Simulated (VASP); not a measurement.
# CoCl2 (P1) in VASP: single point with r2SCAN

Aim: the single point of CoCl2 with r2SCAN.

All numbers are computed with VASP 6.6.1; they aren't measurements. Logs are shortened: lines on timing, memory, paths and dates and some standing lists are left out, and cuts for length are marked.

### 1 The cell of the first run

The typed cell holds 6 atoms: a = 5.810 Å, b = 5.810 Å, c = 3.976 Å, α = 90.00°, β = 90.00°, γ = 90.00°.

### 2 Single point, r2SCAN, collinear spin, antiferromagnetic start

Contents of POSCAR:

```
CoCl2
1.0
    5.8098300000      0.0000000000      0.0000000000
    0.0000000000      5.8098300000      0.0000000000
    0.0000000000      0.0000000000      3.9757700000
Co Cl
2 4
Direct
    0.0039870000      0.9985700000      0.0052120000
    0.4914220000      0.4970540000      0.5061780000
    0.2955640000      0.3031800000      0.9963610000
    0.6977040000      0.6922790000      0.0038110000
    0.7985010000      0.1953870000      0.5015830000
    0.1900930000      0.8010810000      0.4924690000
```

Contents of INCAR.step1:

```
SYSTEM = CoCl2
PREC     = Accurate       ! precision mode
ENCUT    = 660            ! plane-wave cutoff, eV
ISMEAR   = -1             ! smearing method
SIGMA    = 0.1            ! smearing width, eV
LREAL    = .FALSE.        ! projectors in reciprocal space
LASPH    = .TRUE.         ! aspherical terms in the spheres
NELM     = 200            ! most SCF steps
ISPIN    = 2              ! spin polarisation
MAGMOM   = 1.08 -1.08 0 0 0 0 ! initial moments
LMAXMIX  = 4              ! l up to which the mixer works
NBANDS   = 36             ! bands
GGA      = PE             ! functional
ALGO     = Normal         ! electronic algorithm
EDIFF    = 1E-5           ! SCF threshold, eV
LWAVE    = .TRUE.         ! write WAVECAR
LCHARG   = .FALSE.        ! write CHGCAR
GGA_COMPAT= .FALSE.
```

Contents of INCAR.step2:

```
SYSTEM = CoCl2
PREC     = Accurate       ! precision mode
ENCUT    = 660            ! plane-wave cutoff, eV
EDIFF    = 1E-6           ! SCF threshold, eV
ISMEAR   = -1             ! smearing method
SIGMA    = 0.1            ! smearing width, eV
LREAL    = .FALSE.        ! projectors in reciprocal space
LASPH    = .TRUE.         ! aspherical terms in the spheres
NELM     = 200            ! most SCF steps
ALGO     = Normal         ! electronic algorithm
ISIF     = 2              ! what is computed and relaxed
LWAVE    = .FALSE.        ! write WAVECAR
LCHARG   = .FALSE.        ! write CHGCAR
ISPIN    = 2              ! spin polarisation
MAGMOM   = 1.08 -1.08 0 0 0 0 ! initial moments
LORBIT   = 11             ! projections on sites
LMAXMIX  = 4              ! l up to which the mixer works
METAGGA  = R2SCAN         ! meta-GGA
LMIXTAU  = .TRUE.       
NBANDS   = 36             ! bands
ISTART   = 1            
GGA_COMPAT= .FALSE.
```

Contents of KPOINTS:

```
Automatic mesh
0
G
  1 1 3
  0 0 0
```

Potentials or basis: VASP PAW PBE potentials, release 64 (Co, Cl).

The run is started by

```
$ cat potpaw_PBE.64/Co/POTCAR potpaw_PBE.64/Cl/POTCAR > POTCAR
$ cp INCAR.step1 INCAR
$ mpirun -np 1 vasp_std > vasp.out
$ cp INCAR.step2 INCAR
$ mpirun -np 1 vasp_std > vasp.out
```

OUTCAR:

```text
SYSTEM = CoCl2
   PREC = Accurate
   ENCUT = 660
   EDIFF = 1E-6
   ISMEAR = -1
   LREAL = .FALSE.
   LASPH = .TRUE.
   NELM = 200
   ISIF = 2
   ISPIN = 2
   LORBIT = 11
   METAGGA = R2SCAN
   ISTART = 1

 ion  position               nearest neighbor table
   1  0.004  0.999  0.005-   3 2.45   6 2.50   4 2.52   5 2.57   6 2.58   5 2.60
   2  0.491  0.497  0.506-   6 2.49   5 2.50   3 2.52   4 2.58   3 2.58   4 2.59
   3  0.296  0.303  0.996-   1 2.45   2 2.52   2 2.58
   4  0.698  0.692  0.004-   1 2.52   2 2.58   2 2.59
   5  0.799  0.195  0.502-   2 2.50   1 2.57   1 2.60
   6  0.190  0.801  0.492-   2 2.49   1 2.50   1 2.58

  LATTYP: Found a simple tetragonal cell.
 ALAT       =     5.8098300000
 C/A-ratio  =     0.6843177855

  Lattice vectors:

 A1 = (   5.8098300000,   0.0000000000,   0.0000000000)
 A2 = (   0.0000000000,   5.8098300000,   0.0000000000)
 A3 = (   0.0000000000,   0.0000000000,   3.9757700000)

Analysis of symmetry for initial positions (statically):
=====================================================================
 Subroutine PRICEL returns:
 Original cell was already a primitive cell.

 Routine SETGRP: Setting up the symmetry group for a
 simple tetragonal supercell.

 Subroutine GETGRP returns: Found  1 space group operations
 (whereof  1 operations were pure point group operations)
 out of a pool of 16 trial point group operations.

The static configuration has the point symmetry C_1 .

Analysis of symmetry for dynamics (positions and initial velocities):
=====================================================================
 Subroutine PRICEL returns:
 Original cell was already a primitive cell.

 Routine SETGRP: Setting up the symmetry group for a
 simple tetragonal supercell.

 Subroutine GETGRP returns: Found  1 space group operations
 (whereof  1 operations were pure point group operations)
 out of a pool of 16 trial point group operations.

The dynamic configuration has the point symmetry C_1 .

Analysis of structural, dynamic, and magnetic symmetry:
=====================================================================
 Subroutine PRICEL returns:
 Original cell was already a primitive cell.

 Routine SETGRP: Setting up the symmetry group for a
 simple tetragonal supercell.

 Subroutine GETGRP returns: Found  1 space group operations
 (whereof  1 operations were pure point group operations)
 out of a pool of 16 trial point group operations.
[... 118 lines left out ...]
  energy-cutoff  :      660.00
  volume of cell :      134.20
 maximum number of plane-waves:      5161
 NGX is ok and might be reduce to    50
   NGX = 25   NGY = 25   NGZ = 17

 number of electron      46.0000001 magnetization      -0.0000342

 number of electron      46.0000001 magnetization       0.0000338

 Free energy of the ion-electron system (eV)
  ---------------------------------------------------
  ext. energy  EPLUGINS =         0.00000000
  ---------------------------------------------------
  free energy    TOTEN  =       -56.01756811 eV

  energy without entropy =      -56.01718818  energy(sigma->0) =      -56.01737815

 E-fermi :   2.1692     XC(G=0):  -9.5286

 val. band max:        1.2634774604   @ k =   0.0000   0.0000   0.0000
 cond. band min:       3.0742686334   @ k =   0.0000   0.0000   0.3333
 fundamental gap:      1.8107911730
 Fermi energy:         2.1692066399

 spin component 1

 k-point     1 :       0.0000    0.0000    0.0000
  band No.  band energies     occupation
      1     -13.8711      1.00000
      2     -13.0713      1.00000
      3     -12.9697      1.00000
      4     -12.8125      1.00000
      5      -3.9189      1.00000
      6      -2.9935      1.00000
[... 65 lines left out ...]
     34      11.8817      0.00000
     35      12.0789      0.00000
 Fermi energy:         2.1692066399

 spin component 2

 k-point     1 :       0.0000    0.0000    0.0000
  band No.  band energies     occupation
      1     -13.8695      1.00000
      2     -13.0733      1.00000
      3     -12.9578      1.00000
      4     -12.8192      1.00000
      5      -3.9154      1.00000
      6      -2.9933      1.00000
[... 65 lines left out ...]
     34      11.8499      0.00000
     35      12.0719      0.00000
 [bands above 35 left out]

------------------------ aborting loop because EDIFF is reached ----------------------------------------

  FORCE on cell =-STRESS in cart. coord.  units (eV):
  Direction    XX          YY          ZZ          XY          YZ          ZX
  --------------------------------------------------------------------------------------
  -------------------------------------------------------------------------------------
  Total       -4.1996652     -4.1278820     -7.9931020     -0.0106619      0.0737293      0.0035214
  in kB      -50.1391708    -49.2821626    -95.4284430     -0.1272911      0.8802429      0.0420413
  external PRESSURE =     -64.9499255 kB  Pullay stress =       0.0000000 kB

 VOLUME and BASIS-vectors are now :
 -----------------------------------------------------------------------------
  energy-cutoff  :      660.00
  volume of cell :      134.20
      direct lattice vectors                 reciprocal lattice vectors
     5.809830000  0.000000000  0.000000000     0.172122076  0.000000000  0.000000000
     0.000000000  5.809830000  0.000000000     0.000000000  0.172122076  0.000000000
     0.000000000  0.000000000  3.975770000     0.000000000  0.000000000  0.251523604

 POSITION                                       TOTAL-FORCE (eV/Angst)
 -----------------------------------------------------------------------------------
      0.02316      5.80152      0.02072        -0.227484     -0.003075     -0.104771
      2.85508      2.88780      2.01245         0.188472      0.034787     -0.089442
      1.71718      1.76142      3.96130         0.071475      0.035322      0.050840
      4.05354      4.02202      0.01515        -0.136430     -0.034867     -0.014781
      4.63916      1.13517      1.99418         0.011250     -0.035989      0.036429
      1.10441      4.65414      1.95794         0.092716      0.003822      0.121725
 -----------------------------------------------------------------------------------
    total drift:                               -0.003046      0.006280      0.007857

  FREE ENERGIE OF THE ION-ELECTRON SYSTEM (eV)
  ---------------------------------------------------
  free  energy   TOTEN  =       -56.0175681109 eV

  energy  without entropy=      -56.0171881800  energy(sigma->0) =      -56.01737815

 total charge

# of ion       s       p       d       tot
------------------------------------------
    1        0.237   0.261   6.977   7.476
    2        0.234   0.256   6.974   7.464
    3        1.599   3.552   0.000   5.151
    4        1.599   3.546   0.000   5.145
    5        1.599   3.547   0.000   5.146
    6        1.599   3.552   0.000   5.151
--------------------------------------------------
tot          6.868  14.713  13.951  35.532

 magnetization (x)

# of ion       s       p       d       tot
------------------------------------------
    1        0.021   0.011   2.634   2.665
    2       -0.021  -0.010  -2.637  -2.668
    3       -0.001  -0.030   0.000  -0.031
    4       -0.001  -0.037   0.000  -0.038
    5        0.001   0.033   0.000   0.034
    6        0.002   0.035   0.000   0.037
--------------------------------------------------
tot          0.000   0.002  -0.004  -0.001
```

OUTCAR.step1:

```text
SYSTEM = CoCl2
   PREC = Accurate
   ENCUT = 660
   ISMEAR = -1
   LREAL = .FALSE.
   LASPH = .TRUE.
[... 387 lines left out ...]
      4.05354      4.02202      0.01515        -0.090730      0.005263     -0.007390
      4.63916      1.13517      1.99418        -0.025602      0.006147      0.040140
      1.10441      4.65414      1.95794         0.115919     -0.021990      0.109728
 -----------------------------------------------------------------------------------
    total drift:                               -0.000135      0.000064     -0.000080

  FREE ENERGIE OF THE ION-ELECTRON SYSTEM (eV)
  ---------------------------------------------------
  free  energy   TOTEN  =       -24.1228762489 eV

  energy  without entropy=      -24.0480435581  energy(sigma->0) =      -24.08545990
```

Run time: 4 min. Hardware: 1 thread of Intel Xeon (Emerald Rapids), shared host; peak memory 0.4 GiB.

What came out:

* Free energy: -56.0176 eV
* Pressure: -6.5 GPa
* Largest force: 0.250 eV/Å
* Band gap on the k mesh: 1.81 eV (least direct gap 1.84 eV)
* Net moment: 0.00 μB per cell
* Site moments: Co +2.67, -2.67; Cl -0.03, -0.04, +0.03, +0.04 μB
* Valence electrons inside the program's atomic spheres: Co 7.48, 7.46; Cl 5.15, 5.14 (each value once)

Forces on the atoms (eV/Å):
```
Co  -0.227 -0.003 -0.105
Co   0.188  0.035 -0.089
Cl   0.071  0.035  0.051
Cl  -0.136 -0.035 -0.015
Cl   0.011 -0.036  0.036
Cl   0.093  0.004  0.122
```

Caveat: the k points lie up to 1.08 Å⁻¹ apart, too coarse for converged energies, forces and pressures; the PAW data sets were made with another functional, which shifts forces and pressure a little. A k mesh can miss the band edges.
